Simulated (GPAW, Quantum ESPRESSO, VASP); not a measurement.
**Code comparison for Fe3Ga (P1, 4 atoms in the cell)**

Self-consistent single point, at a second geometry (atoms moved at random). First geometry:

```xyz
4
Lattice="3.6380 0.0000 0.0000 0.0000 3.6380 0.0000 0.0000 0.0000 3.6380" Properties=species:S:1:pos:R:3 pbc="T T T"
Ga     0.0000     0.0000     0.0000
Fe     0.0000     1.8190     1.8190
Fe     1.8190     0.0000     1.8190
Fe     1.8190     1.8190     0.0000
```
The runs started spin-polarised (each program seeds the moments in its own way) and ended ferromagnetic.

Second geometry:
```yaml
crystal:
  lattice:
    - [3.63803, 0.00000, 0.00000]
    - [0.00000, 3.63803, 0.00000]
    - [0.00000, 0.00000, 3.63803]
  atoms:
    - { symbol: Ga, position: [0.01303, 0.01157, 0.99770] }
    - { symbol: Fe, position: [0.98570, 0.50582, 0.51145] }
    - { symbol: Fe, position: [0.49780, 0.99407, 0.49722] }
    - { symbol: Fe, position: [0.50348, 0.48854, 0.99363] }
```

Shared settings, as Quantum ESPRESSO writes them: occupations = smearing; smearing = gauss; degauss = 0.019992 Ry; nspin = 2; K_POINTS = automatic 6 6 6 0 0 0. Potentials and cutoffs stand in the table.

```tsv
code	model	ΔF from the first geometry (meV/atom)	pressure (GPa)	largest force (eV/Å)	size of the net moment (μB/atom)	cutoff
VASP	LDA (PZ), VASP's LDA PAW potentials (set 64)	12.2	-13.51	0.578	1.64	300 eV
GPAW	LDA (Perdew-Wang 92), GPAW PAW datasets LDA (gpaw-data 1.0.1)	13.1	-11.99	0.604	1.67	800 eV
Quantum ESPRESSO	LDA (PZ), GBRV 1.5 ultrasoft (LDA) pseudopotentials	12.8	-12.58	0.583	1.70	50 Ry
```

Size of the force on each atom (eV/Å): Sizes of forces hide their directions.

```tsv
code	Ga1	Fe2	Fe3	Fe4
VASP	0.578	0.529	0.140	0.529
GPAW	0.604	0.579	0.137	0.566
Quantum ESPRESSO	0.583	0.570	0.134	0.553
```

On VASP's run: the magnetic order is the one reached from the spin-polarised start; others were not searched systematically.

The spread over the programs that give each value: ΔF from the first geometry within 0.9 meV/atom; pressure within 1.52 GPa; largest force within 0.026 eV/Å; size of the net moment within 0.06 μB/atom.

VASP's run is marked for a possible Pulay error in its stress at this cutoff; no cutoff test was made.

The starting cell comes from a database of computed structures (which also holds hypothetical and non-ambient phases and stackings), without a prior relaxation at this level. For this run, on top of that: atoms moved at random.

Left out of this page: unnamed code, FLEUR and SIESTA (not drawn, or without a comparable value).
